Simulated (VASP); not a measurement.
Level of theory: PBE GGA with D3 dispersion (Becke-Johnson damping), VASP's PBE PAW potentials (set 64) (plane waves; VASP 6.6.1).

The input files of a VASP run:

### INCAR
```
ALGO=Normal
EDIFF=1E-7
ENCUT=520
GGA=PE
ICHARG=11
ISMEAR=0
IVDW=12
LASPH=.True.
LCHARG=.False.
LMAXMIX=4
LORBIT=11
LREAL=.False.
LWAVE=.False.
NELM=100
PREC=Accurate
SIGMA=0.05
SYSTEM=Ru
```

KPOINTS:
```
k-points along high-symmetry lines
10
Line-mode
Reciprocal
  0.000000   0.000000   0.000000 ! GAMMA
 -0.000000   0.500000   0.000000 ! M

 -0.000000   0.500000   0.000000 ! M
 -0.333333   0.666667   0.000000 ! K

 -0.333333   0.666667   0.000000 ! K
  0.000000   0.000000   0.000000 ! GAMMA

  0.000000   0.000000   0.000000 ! GAMMA
  0.000000   0.000000   0.500000 ! A

  0.000000   0.000000   0.500000 ! A
 -0.000000   0.500000   0.500000 ! L

 -0.000000   0.500000   0.500000 ! L
 -0.333333   0.666667   0.500000 ! H

 -0.333333   0.666667   0.500000 ! H
  0.000000   0.000000   0.500000 ! A

 -0.000000   0.500000   0.500000 ! L
 -0.000000   0.500000   0.000000 ! M

 -0.333333   0.666667   0.500000 ! H
 -0.333333   0.666667   0.000000 ! K
```

### POSCAR
```
Ru
1.0
  1.3497337740  -2.3378076271   0.0000000000
  1.3497337740   2.3378076271   0.0000000000
  0.0000000000   0.0000000000   4.2598108786
Ru
2
Cartesian
  1.3497337740   0.7792707676   1.0649527196
  1.3497337740  -0.7792707676   3.1948581589
```

POTCAR, in this order: Ru_pv (PBE.64 set). Program: vasp_std. Read from the step before: CHGCAR.

The resulting files:

OSZICAR:
```
       N       E                     dE             d eps       ncg     rms          rms(c)
DAV:   1     0.286330254544E+03    0.28633E+03   -0.18440E+04  3240   0.174E+03
DAV:   2    -0.121681944139E+02   -0.29850E+03   -0.29275E+03  3446   0.496E+02
DAV:   3    -0.185811175730E+02   -0.64129E+01   -0.61337E+01  3424   0.766E+01
DAV:   4    -0.186567398178E+02   -0.75622E-01   -0.75482E-01  4174   0.724E+00
DAV:   5    -0.186580579937E+02   -0.13182E-02   -0.13178E-02  3672   0.799E-01
DAV:   6    -0.186581269221E+02   -0.68928E-04   -0.68921E-04  4704   0.114E-01
DAV:   7    -0.186581273229E+02   -0.40083E-06   -0.40023E-06  3312   0.868E-03
DAV:   8    -0.186581273255E+02   -0.25957E-08   -0.33112E-08  2288   0.685E-04
   1 F= -.19919408E+02 E0= -.19918018E+02  d E =-.277905E-02
```

File OUTCAR:
```
 val. band max:       13.4259427602   @ k =  -0.0370   0.5185   0.5000

 cond. band min:      13.4746824625   @ k =   0.0000   0.5000   0.5000



 k-point     1 :       0.0000    0.0000    0.0000
  band No.  band energies     occupation
      1     -30.6734      2.00000
      2     -29.7133      2.00000
      3     -29.7133      2.00000
      4     -29.5354      2.00000
      5     -29.5354      2.00000
      6     -29.4853      2.00000
      7       4.9746      2.00000
      8       6.7390      2.00000
      9      10.3799      2.00000
     10      10.3799      2.00000
     11      10.5912      2.00000
     12      11.0784      2.00000
     13      11.0784      2.00000
     14      11.5887      2.00000
     15      11.5887      2.00000
     16      14.2188      0.00000
     17      14.2189      0.00000
     18      14.3637      0.00000

 k-point     2 :       0.0000    0.0556    0.0000
  band No.  band energies     occupation
      1     -30.6625      2.00000
      2     -29.7364      2.00000
      3     -29.7212      2.00000
      4     -29.5596      2.00000
      5     -29.5384      2.00000
      6     -29.4905      2.00000
      7       5.0907      2.00000
      8       6.8280      2.00000
      9      10.1395      2.00000
     10      10.4739      2.00000
     11      10.8029      2.00000
     12      11.0272      2.00000
     13      11.1649      2.00000
     14      11.4765      2.00000
     15      11.5161      2.00000
     16      13.1651      2.00000
     17      14.2649      0.00000
     18      15.5726      0.00000

 k-point     3 :       0.0000    0.1111    0.0000
  band No.  band energies     occupation
      1     -30.6304      2.00000
      2     -29.8029      2.00000
      3     -29.7435      2.00000
      4     -29.6285      2.00000
      5     -29.5477      2.00000
      6     -29.5058      2.00000
      7       5.4263      2.00000
      8       7.0715      2.00000
      9       9.7874      2.00000
     10      10.7513      2.00000
...
```

The density is held fixed in this step, so its total energy and stress have no physical meaning.

The crystal is Ru in the hcp structure. It was relaxed first. It is a metal: the number of filled bands changes from k-point to k-point, so the "val. band max" and "cond. band min" are only the nearest levels below and above this run's Fermi level among the sampled k-points, and their difference is no band gap. That Fermi level comes from filling the k-points on the path alone, so it and the occupations can differ from the crystal's; the proper Fermi level is that of the self-consistent run on a full mesh.
